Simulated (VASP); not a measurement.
Here is the system:

```
PbO2
1.0
    4.99368     0.00000     0.00000
    0.00000     4.99368     0.00000
    0.00000     0.00000     3.41684
Pb O
2 4
Direct
  0.00000   0.00000   0.00000
  0.50000   0.50000   0.50000
  0.30741   0.30741   0.00000
  0.80741   0.19259   0.50000
  0.19259   0.80741   0.50000
  0.69259   0.69259   0.00000
```

These are PBEsol GGA, VASP's PBE PAW potentials (set 64) (plane waves; VASP 6.6.1) values and carry that method's errors. Run with 600 eV cut-off, 10×10×14 Γ-centred mesh, Gaussian smearing of 0.050 eV, potentials Pb_d O.

Unless said otherwise, spin-orbit coupling is left out, though it shifts the bands of the heavy elements here.

Each row applies one change to this cell, which was relaxed at other settings and keeps the small stress of the first row; at a fixed cut-off the stress holds a Pulay part, so it need not integrate to ΔE exactly. Stress is in GPa, positive when the cell is compressed; gaps are those on the k-mesh. PbO2 is semimetallic at this level: the entries of a few hundredths of an eV, all below the smearing width, are only spacings between levels at the sampled k-points, not real gaps, and their changes with strain are no trend.

```json
[
 {"change": "none", "ΔE (meV/atom)": "0.0", "σxx": "0.13", "σyy": "0.13", "σzz": "0.04", "largest shear component, with its sign (GPa)": "0.00", "largest force (eV/Å)": "0.014", "gap (eV)": "0.02"},
 {"change": "isotropic strain of +0.5 % with the ions relaxed", "ΔE (meV/atom)": "0.8", "σxx": "-1.65", "σyy": "-1.65", "σzz": "-2.35", "largest shear component, with its sign (GPa)": "0.00", "largest force (eV/Å)": "0.000", "gap (eV)": "0.02"},
 {"change": "isotropic strain of -0.5 % with the ions relaxed", "ΔE (meV/atom)": "2.0", "σxx": "2.09", "σyy": "2.09", "σzz": "2.67", "largest shear component, with its sign (GPa)": "0.00", "largest force (eV/Å)": "0.000", "gap (eV)": "0.02"},
 {"change": "isotropic strain of +1.0 % with the ions relaxed", "ΔE (meV/atom)": "4.2", "σxx": "-3.27", "σyy": "-3.27", "σzz": "-4.56", "largest shear component, with its sign (GPa)": "0.00", "largest force (eV/Å)": "0.000", "gap (eV)": "0.02"},
 {"change": "isotropic strain of -1.0 % with the ions relaxed", "ΔE (meV/atom)": "6.9", "σxx": "4.20", "σyy": "4.20", "σzz": "5.43", "largest shear component, with its sign (GPa)": "0.00", "largest force (eV/Å)": "0.000", "gap (eV)": "0.00"},
 {"change": "isotropic strain of +1.5 % with the ions relaxed", "ΔE (meV/atom)": "10.0", "σxx": "-4.75", "σyy": "-4.75", "σzz": "-6.62", "largest shear component, with its sign (GPa)": "0.00", "largest force (eV/Å)": "0.001", "gap (eV)": "0.03"},
 {"change": "isotropic strain of -1.5 % with the ions relaxed", "ΔE (meV/atom)": "14.8", "σxx": "6.48", "σyy": "6.48", "σzz": "8.38", "largest shear component, with its sign (GPa)": "0.00", "largest force (eV/Å)": "0.000", "gap (eV)": "0.04"},
 {"change": "isotropic strain of +2.0 % with the ions relaxed", "ΔE (meV/atom)": "18.2", "σxx": "-6.11", "σyy": "-6.11", "σzz": "-8.55", "largest shear component, with its sign (GPa)": "0.00", "largest force (eV/Å)": "0.001", "gap (eV)": "0.03"},
 {"change": "isotropic strain of -2.0 % with the ions relaxed", "ΔE (meV/atom)": "26.1", "σxx": "8.98", "σyy": "8.98", "σzz": "11.62", "largest shear component, with its sign (GPa)": "0.00", "largest force (eV/Å)": "0.000", "gap (eV)": "0.04"},
 {"change": "isotropic strain of +2.5 % with the ions relaxed", "ΔE (meV/atom)": "?", "σxx": "?", "σyy": "?", "σzz": "?", "largest shear component, with its sign (GPa)": "?", "largest force (eV/Å)": "?", "gap (eV)": "0.03"},
 {"change": "isotropic strain of -2.5 % with the ions relaxed", "ΔE (meV/atom)": "?", "σxx": "?", "σyy": "?", "σzz": "?", "largest shear component, with its sign (GPa)": "?", "largest force (eV/Å)": "?", "gap (eV)": "0.03"},
 {"change": "isotropic strain of +3.0 % with the ions relaxed", "ΔE (meV/atom)": "40.6", "σxx": "-8.43", "σyy": "-8.43", "σzz": "-11.98", "largest shear component, with its sign (GPa)": "0.00", "largest force (eV/Å)": "0.002", "gap (eV)": "0.02"},
 {"change": "isotropic strain of -3.0 % with the ions relaxed", "ΔE (meV/atom)": "59.4", "σxx": "14.65", "σyy": "14.65", "σzz": "18.87", "largest shear component, with its sign (GPa)": "0.00", "largest force (eV/Å)": "0.003", "gap (eV)": "0.01"}
]
```

### Question
Some entries are withheld; supply them.

### Answer

- isotropic strain of +2.5 % with the ions relaxed, ΔE (meV/atom): 28.4
- isotropic strain of +2.5 % with the ions relaxed, σxx: -7.33
- isotropic strain of +2.5 % with the ions relaxed, σyy: -7.33
- isotropic strain of +2.5 % with the ions relaxed, σzz: -10.33
- isotropic strain of +2.5 % with the ions relaxed, largest shear component, with its sign (GPa): 0.00
- isotropic strain of +2.5 % with the ions relaxed, largest force (eV/Å): 0.002
- isotropic strain of -2.5 % with the ions relaxed, ΔE (meV/atom): 40.9
- isotropic strain of -2.5 % with the ions relaxed, σxx: 11.71
- isotropic strain of -2.5 % with the ions relaxed, σyy: 11.71
- isotropic strain of -2.5 % with the ions relaxed, σzz: 15.13
- isotropic strain of -2.5 % with the ions relaxed, largest shear component, with its sign (GPa): 0.00
- isotropic strain of -2.5 % with the ions relaxed, largest force (eV/Å): 0.000

Failed runs are left out, and for metals the shear rows, which the mesh's noise covers.

The compound is PbO2 in the rutile structure.
